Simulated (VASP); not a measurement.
Data:

```xyz
12
Lattice="3.4219 0.0000 0.0000 0.0000 4.8393 0.0000 0.0000 0.0000 25.3570" Properties=species:S:1:pos:R:3 pbc="T T T"
Ca     0.0000     0.0000     8.4987
Ca     1.7109     2.4196    10.0237
Ca     0.0000     0.0000    11.8543
Ca     1.7109     2.4196    13.5027
Ca     0.0000     0.0000    15.3333
Ca     1.7109     2.4196    16.8583
O      1.7109     0.0000     9.9939
O      0.0000     2.4196     8.5355
O      1.7109     0.0000    13.4702
O      0.0000     2.4196    11.8868
O      1.7109     0.0000    16.8215
O      0.0000     2.4196    15.3631
```

The numbers are results of PBE GGA, VASP's PBE PAW potentials (set 64) (plane waves; VASP), not measurements. Numerical set-up: PREC = Normal, 450 eV cut-off, 6×4×1 Γ-centred mesh, Gaussian smearing of 0.050 eV, potentials Ca_sv O.

Task: Estimate the energy per atom (σ→0), band gap (on the k-mesh) with the smallest direct gap where there is one.

Result: 
The band gap (on the k-mesh) is 2.21 eV and the smallest direct gap (on the k-mesh) is 2.21 eV. The energy per atom (σ→0) is -6.155 eV/atom.

Total energies compare only between runs with the same potentials, cut-off and functional.

The cell is a thin slab with vacuum, built from CaO (rock salt): (110) face.
